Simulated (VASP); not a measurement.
# Ni5C2 in VASP: single point with r2SCAN+rVV10

Aim: the single point of Ni5C2 with r2SCAN+rVV10.

Program: VASP 6.6.1. These are calculated values, not measurements. Logs are shortened: lines on timing, memory, paths and dates and some standing lists are left out, and cuts for length are marked.

## 1. The structure

The cell holds a slab with vacuum, 7 atoms: a = 2.492 Å, b = 2.492 Å, c = 24.536 Å, α = 90.00°, β = 90.00°, γ = 120.00°.

The cell was built by a generator and needn't be a form met in nature.

## 2. Single point, r2SCAN+rVV10, collinear spin, ferromagnetic start

File INCAR:

```
  PREC = Accurate
  ENCUT = 520
  EDIFF = 1E-6
  ISMEAR = -1
  SIGMA = 0.05
  LREAL = False
  LASPH = True
  NELM = 150
  ALGO = Normal
  ISIF = 2
  LWAVE = False
  LCHARG = False
  ISPIN = 2
  MAGMOM = 1 1 1 1 1 0 0
  LORBIT = 11
  LMAXMIX = 4
  METAGGA = R2SCAN
  LMIXTAU = True
  LUSE_VDW = True
  IVDW_NL = 2
  BPARAM = 11.95
  CPARAM = 0.0093
  NBANDS = 42
```

File KPOINTS:

```
regular mesh
0
Gamma
  12 12 1
```

File POSCAR:

```
Ni5C2
1.0
    2.4920000000      0.0000000000      0.0000000000
   -1.2460000000      2.1581353062      0.0000000000
    0.0000000000      0.0000000000     24.5360000000
Ni C
5 2
Direct
    0.0000000000      0.0000000000      0.2649168569
    0.3333333333      0.6666666667      0.3478154548
    0.6666666667      0.3333333333      0.4307140528
    0.0000000000      0.0000000000      0.5136126508
    0.3333333333      0.6666666667      0.5965112488
    0.3333333333      0.6666666667      0.7350831431
    0.6666666667      0.3333333333      0.7350831431
```

Potentials or basis: VASP PAW PBE potentials, release 64 (Ni, C).

Run with:

```bash
> cat potpaw_PBE.64/Ni/POTCAR potpaw_PBE.64/C/POTCAR > POTCAR
> mpirun -np 1 vasp_std > vasp.out
```

OUTCAR:

```text
PREC = Accurate
   ENCUT = 520
   EDIFF = 1E-6
   ISMEAR = -1
   LREAL = False
   LASPH = True
   NELM = 150
   ISIF = 2
   ISPIN = 2
   LORBIT = 11
   METAGGA = R2SCAN
   IVDW_NL = 2
   BPARAM = 11.95

 ion  position               nearest neighbor table
   1  0.000  0.000  0.265-   2 2.49   2 2.49   2 2.49
   2  0.333  0.667  0.348-   1 2.49   1 2.49   1 2.49   3 2.49   3 2.49   3 2.49
   3  0.667  0.333  0.431-   2 2.49   4 2.49   2 2.49   4 2.49   4 2.49   2 2.49
   4  0.000  0.000  0.514-   3 2.49   5 2.49   5 2.49   3 2.49   3 2.49   5 2.49
   5  0.333  0.667  0.597-   4 2.49   4 2.49   4 2.49
   6  0.333  0.667  0.735-   7 1.44   7 1.44   7 1.44
   7  0.667  0.333  0.735-   6 1.44   6 1.44   6 1.44

  LATTYP: Found a hexagonal cell.
 ALAT       =     2.4920000000
 C/A-ratio  =     9.8459069021

  Lattice vectors:

 A1 = (   2.4920000000,   0.0000000000,   0.0000000000)
 A2 = (  -1.2460000000,   2.1581353062,   0.0000000000)
 A3 = (   0.0000000000,   0.0000000000,  24.5360000000)

Analysis of symmetry for initial positions (statically):
=====================================================================
 Subroutine PRICEL returns:
 Original cell was already a primitive cell.

 Routine SETGRP: Setting up the symmetry group for a
 hexagonal supercell.

 Subroutine GETGRP returns: Found  6 space group operations
 (whereof  6 operations were pure point group operations)
 out of a pool of 24 trial point group operations.

The static configuration has the point symmetry C_3v.

Analysis of symmetry for dynamics (positions and initial velocities):
=====================================================================
 Subroutine PRICEL returns:
 Original cell was already a primitive cell.

 Routine SETGRP: Setting up the symmetry group for a
 hexagonal supercell.

 Subroutine GETGRP returns: Found  6 space group operations
 (whereof  6 operations were pure point group operations)
 out of a pool of 24 trial point group operations.

The dynamic configuration has the point symmetry C_3v.

Analysis of structural, dynamic, and magnetic symmetry:
=====================================================================
 Subroutine PRICEL returns:
 Original cell was already a primitive cell.

 Routine SETGRP: Setting up the symmetry group for a
 hexagonal supercell.

 Subroutine GETGRP returns: Found  6 space group operations
 (whereof  6 operations were pure point group operations)
 out of a pool of 24 trial point group operations.

The overall configuration has the point symmetry C_3v.

 Subroutine INISYM returns: Found  6 space group operations
 (whereof  6 operations are pure point group operations),
 and found     1 'primitive' translations

----------------------------------------------------------------------------------------

                                     Primitive cell

  volume of cell :     131.9564

  direct lattice vectors                    reciprocal lattice vectors
     2.492000000  0.000000000  0.000000000     0.401284109  0.231681488  0.000000000
    -1.246000000  2.158135306  0.000000000     0.000000000  0.463362977  0.000000000
     0.000000000  0.000000000 24.536000000     0.000000000  0.000000000  0.040756440

  length of vectors
     2.492000000  2.492000000 24.536000000     0.463362977  0.463362977  0.040756440

  position of ions in fractional coordinates (direct lattice)
     0.000000000  0.000000000  0.264916857
     0.333333333  0.666666667  0.347815455
     0.666666667  0.333333333  0.430714053
     0.000000000  0.000000000  0.513612651
     0.333333333  0.666666667  0.596511249
     0.333333333  0.666666667  0.735083143
     0.666666667  0.333333333  0.735083143

  ion indices of the primitive-cell ions
   primitive index   ion index
                 1           1
                 2           2
                 3           3
                 4           4
                 5           5
                 6           6
                 7           7

----------------------------------------------------------------------------------------

 KPOINTS: regular mesh

Automatic generation of k-mesh.
 Grid dimensions read from file:
 generate k-points for:   12   12    1

 Generating k-lattice:

  Cartesian coordinates                     Fractional coordinates (reciprocal lattice)
     0.033440342  0.019306791  0.000000000     0.083333333  0.000000000  0.000000000
     0.000000000  0.038613581  0.000000000     0.000000000  0.083333333  0.000000000
     0.000000000  0.000000000  0.040756440     0.000000000  0.000000000  1.000000000

  Length of vectors
     0.038613581  0.038613581  0.040756440

  Shift w.r.t. Gamma in fractional coordinates (k-lattice)
     0.000000000  0.000000000  0.000000000

 Subroutine IBZKPT returns following result:
 ===========================================

 Found     19 irreducible k-points:

 Following reciprocal coordinates:
            Coordinates               Weight
  0.000000  0.000000  0.000000      1.000000
  0.083333  0.000000  0.000000      6.000000
  0.166667  0.000000  0.000000      6.000000
  0.250000  0.000000  0.000000      6.000000
  0.333333  0.000000  0.000000      6.000000
  0.416667  0.000000  0.000000      6.000000
[... 11 lines left out ...]
  0.333333  0.250000  0.000000     12.000000
  0.333333  0.333333  0.000000      2.000000
   k-points           NKPTS =     19   k-points in BZ     NKDIM =     19   number of bands    NBANDS=     42
   number of dos      NEDOS =    301   number of ions     NIONS =      7
   total plane-waves  NPLWV =  76800
   dimension x,y,z NGX =    20 NGY =   20 NGZ =  192
   dimension x,y,z NGXF=    40 NGYF=   40 NGZF=  384
   ions per type =               5   2
   NGX,Y,Z   is equivalent  to a cutoff of  13.34, 13.34, 13.01 a.u.
   NGXF,Y,Z  is equivalent  to a cutoff of  26.68, 26.68, 26.02 a.u.
 SYSTEM =  unknown system
   PREC   = accura    normal or accurate (medium, high low for compatibility)
   ISTART =      0    job   : 0-new  1-cont  2-samecut
   ICHARG =      2    charge: 1-file 2-atom 10-const
   ISPIN  =      2    spin polarized calculation?
   LNONCOLLINEAR =      F non collinear calculations
   LSORBIT =      F    spin-orbit coupling
   LASPH  =      T    aspherical Exc in radial PAW
   ENCUT  =  520.0 eV  38.22 Ry    6.18 a.u.   4.63  4.63 45.62*2*pi/ulx,y,z
   NELM   =    150;   NELMIN=  2; NELMDL= -5     # of ELM steps
   EDIFF  = 0.1E-05   stopping-criterion for ELM
   LREAL  =      F    real-space projection
   EDIFFG = 0.1E-04   stopping-criterion for IOM
   NSW    =      0    number of steps for IOM
   IBRION =     -1    ionic relax: 0-MD 1-quasi-New 2-CG
   NFREE  =      0    steps in history (QN), initial steepest desc. (CG)
   ISIF   =      2    stress and relaxation
   ISYM   =      2    0-nonsym 1-usesym 2-fastsym
   POTIM  = 0.5000    time-step for ionic-motion
   TEBEG  =    0.0;   TEEND  =   0.0 temperature during run
   PSTRESS=    0.0 pullay stress
   NELECT =      58.0000    total number of electrons
   NUPDOWN=      -1.0000    fix difference up-down
   EMIN   =  10.00;   EMAX   =-10.00  energy-range for DOS
   EFERMI =   0.00;   METHOD = LEGACY
   ISMEAR =    -1;   SIGMA  =   0.05  broadening in eV -4-tet -1-fermi 0-gaus
   EFERMI_NEDOS =   21; number of points for ismear=-14 and -15
   IALGO  =     38    algorithm
   IMIX   =      4    mixing-type and parameters
     AMIX     =   0.40;   BMIX     =  1.00
     AMIX_MAG =   1.60;   BMIX_MAG =  1.00
  volume/ion in A,a.u.               =      18.85       127.21
  Fermi-wavevector in a.u.,A,eV,Ry     =   1.244727  2.352192 21.080112  1.549345
  Thomas-Fermi vector in A             =   2.378981
   LORBIT       =     11    0 simple, 1 ext, 2 COOP (PROOUT), +10 PAW based schemes
   METAGGA = R2SCAN    functional components
   LHFCALC =     F    Hartree Fock is set to
   AEXX    =    0.0000 exact exchange contribution
   IVDW_NL    =     2    kernel type
   BPARAM     =11.9500
   IVDW    =     0    specifies the selected vdW correction
   LEPSILON=     F    determine dielectric tensor
   LRPA    =     F    only Hartree local field effects (RPA)
 spin polarized calculation
  energy-cutoff  :      520.00
  volume of cell :      131.96
 maximum number of plane-waves:      3607
 NGX is ok and might be reduce to    20
   NGX =  9   NGY =  9   NGZ = 91

 number of electron      58.0000001 magnetization       3.8599685

 Free energy of the ion-electron system (eV)
  ---------------------------------------------------
  ext. energy  EPLUGINS =         0.00000000
  ---------------------------------------------------
  free energy    TOTEN  =       -76.57077678 eV

  energy without entropy =      -76.52835823  energy(sigma->0) =      -76.54956751

 E-fermi :   2.4195     XC(G=0):  -8.1454

 val. band max:        2.4167919588   @ k =   0.0000   0.0000   0.0000
 cond. band min:       2.4216820909   @ k =   0.3333   0.0000   0.0000
 fundamental gap:      0.0048901322
 Fermi energy:         2.4195231689

 spin component 1

 k-point     1 :       0.0000    0.0000    0.0000
  band No.  band energies     occupation
      1     -18.1487      1.00000
      2      -6.6597      1.00000
      3      -5.8180      1.00000
      4      -5.5231      1.00000
      5      -4.3045      1.00000
      6      -3.2083      1.00000
[... 33 lines left out ...]
     40      10.0875      0.00000
     41      10.7814      0.00000

 k-point     2 :       0.0833    0.0000    0.0000
  band No.  band energies     occupation
      1     -17.9786      1.00000
      2      -6.4141      1.00000
      3      -5.5913      1.00000
      4      -5.3105      1.00000
      5      -4.0854      1.00000
      6      -3.0115      1.00000
[... 737 lines left out ...]
     40      11.2510      0.00000
     41      12.0751      0.00000

 k-point    19 :       0.3333    0.3333    0.0000
  band No.  band energies     occupation
      1     -11.0618      1.00000
      2     -11.0039      1.00000
      3      -8.5029      1.00000
      4      -1.8567      1.00000
      5      -1.6210      1.00000
      6      -1.6147      1.00000
[... 33 lines left out ...]
     40      10.4417      0.00000
     41      11.8097      0.00000
 Fermi energy:         2.4195231689

 spin component 2

 k-point     1 :       0.0000    0.0000    0.0000
  band No.  band energies     occupation
      1     -18.1433      1.00000
      2      -6.9312      1.00000
      3      -6.0252      1.00000
      4      -5.5690      1.00000
      5      -4.4612      1.00000
      6      -3.0838      1.00000
[... 33 lines left out ...]
     40      10.1951      0.00000
     41      10.7823      0.00000

 k-point     2 :       0.0833    0.0000    0.0000
  band No.  band energies     occupation
      1     -17.9731      1.00000
      2      -6.6831      1.00000
      3      -5.7876      1.00000
      4      -5.3632      1.00000
      5      -4.2361      1.00000
      6      -2.8725      1.00000
[... 737 lines left out ...]
     40      11.5858      0.00000
     41      12.3745      0.00000

 k-point    19 :       0.3333    0.3333    0.0000
  band No.  band energies     occupation
      1     -11.0559      1.00000
      2     -10.9979      1.00000
      3      -8.5018      1.00000
      4      -0.9847      1.00000
      5      -0.9828      1.00000
      6      -0.9491      1.00000
[... 33 lines left out ...]
     40      10.7076      0.00000
     41      12.2375      0.00000
 [bands above 41 left out]

------------------------ aborting loop because EDIFF is reached ----------------------------------------

  FORCE on cell =-STRESS in cart. coord.  units (eV):
  Direction    XX          YY          ZZ          XY          YZ          ZX
  --------------------------------------------------------------------------------------
  -------------------------------------------------------------------------------------
  Total       -6.0972082     -6.0972082     -2.8734498      0.0000000      0.0000000     -0.0000000
  in kB      -74.0305770    -74.0305770    -34.8886152      0.0000000      0.0000000     -0.0000000
  external PRESSURE =     -60.9832564 kB  Pullay stress =       0.0000000 kB

 VOLUME and BASIS-vectors are now :
 -----------------------------------------------------------------------------
  energy-cutoff  :      520.00
  volume of cell :      131.96
      direct lattice vectors                 reciprocal lattice vectors
     2.492000000  0.000000000  0.000000000     0.401284109  0.231681488  0.000000000
    -1.246000000  2.158135306  0.000000000     0.000000000  0.463362977  0.000000000
     0.000000000  0.000000000 24.536000000     0.000000000  0.000000000  0.040756440

 POSITION                                       TOTAL-FORCE (eV/Angst)
 -----------------------------------------------------------------------------------
      0.00000      0.00000      6.50000        -0.000000      0.000000      0.398340
     -0.00000      1.43876      8.53400         0.000000     -0.000000     -0.137872
      1.24600      0.71938     10.56800        -0.000000      0.000000      0.006009
      0.00000      0.00000     12.60200        -0.000000      0.000000      0.144200
     -0.00000      1.43876     14.63600         0.000000     -0.000000     -0.355263
     -0.00000      1.43876     18.03600        -0.000000      0.000000     -0.038469
      1.24600      0.71938     18.03600        -0.000000      0.000000     -0.016944
 -----------------------------------------------------------------------------------
    total drift:                                0.000004     -0.000003     -0.029424

  FREE ENERGIE OF THE ION-ELECTRON SYSTEM (eV)
  ---------------------------------------------------
  free  energy   TOTEN  =       -76.5707767792 eV

  energy  without entropy=      -76.5283582310  energy(sigma->0) =      -76.54956751

 total charge

# of ion       s       p       d       tot
------------------------------------------
    1        0.504   0.399   8.293   9.196
    2        0.510   0.516   8.290   9.316
    3        0.511   0.512   8.323   9.346
    4        0.510   0.516   8.290   9.316
    5        0.504   0.400   8.298   9.202
    6        0.868   1.743   0.000   2.611
    7        0.868   1.740   0.000   2.608
--------------------------------------------------
tot          4.274   5.826  41.495  51.595

 magnetization (x)

# of ion       s       p       d       tot
------------------------------------------
    1       -0.007  -0.038   0.860   0.815
    2       -0.006  -0.046   0.876   0.824
    3       -0.014  -0.049   0.757   0.694
    4       -0.006  -0.046   0.876   0.824
    5       -0.006  -0.038   0.850   0.806
    6       -0.002  -0.019   0.000  -0.022
    7        0.003   0.023   0.000   0.025
--------------------------------------------------
tot         -0.039  -0.213   4.219   3.967
```

Run time: 34 min. Hardware: 1 thread of Intel Xeon 6975P-C (Granite Rapids), shared host; peak memory 0.76 GiB.

What came out:

```yaml
Free_energy: -76.5708 eV
Largest_force: 0.398 eV/Å
Band_gap_on_the_k_mesh: none (metal or under the smearing width)
Net_moment: 3.86 μB per cell
Site_moments: Ni +0.81, +0.82, +0.69; C -0.02, +0.03 μB
Valence_electrons_inside_the_program's_atomic_spheres: Ni 9.20, 9.32, 9.35; C 2.61
```

Forces on the atoms (eV/Å):
```
Ni   0.000  0.000  0.398
Ni   0.000  0.000 -0.138
Ni   0.000  0.000  0.006
Ni   0.000  0.000  0.144
Ni   0.000  0.000 -0.355
C    0.000  0.000 -0.038
C    0.000  0.000 -0.017
```

Levels at points of the mesh, in eV from the Fermi level:
Spin up:
```tsv
k point	band 27	band 28	band 29	band 30	band 31	band 32	band 33	band 34	band 35	band 36
(0.00, 0.00, 0.00)	-1.74	-1.39	-1.39	-1.22	-1.22	-1.12	-1.12	-0.71	0.06	4.16
(0.50, 0.00, 0.00)	-0.90	-0.89	-0.87	0.21	1.24	1.67	2.13	2.45	2.51	5.84
```
Spin down:
```csv
k point,band 22,band 23,band 24,band 25,band 26,band 27,band 28,band 29,band 30,band 31
"(0.00, 0.00, 0.00)",-1.28,-1.28,-0.85,-0.85,-0.74,-0.74,-0.62,-0.62,-0.30,0.00
"(0.50, 0.00, 0.00)",-0.54,-0.33,0.27,0.34,0.47,0.52,0.53,0.58,0.61,1.44
```

Caveat: the PAW data sets were made with another functional, which shifts forces and pressure a little.
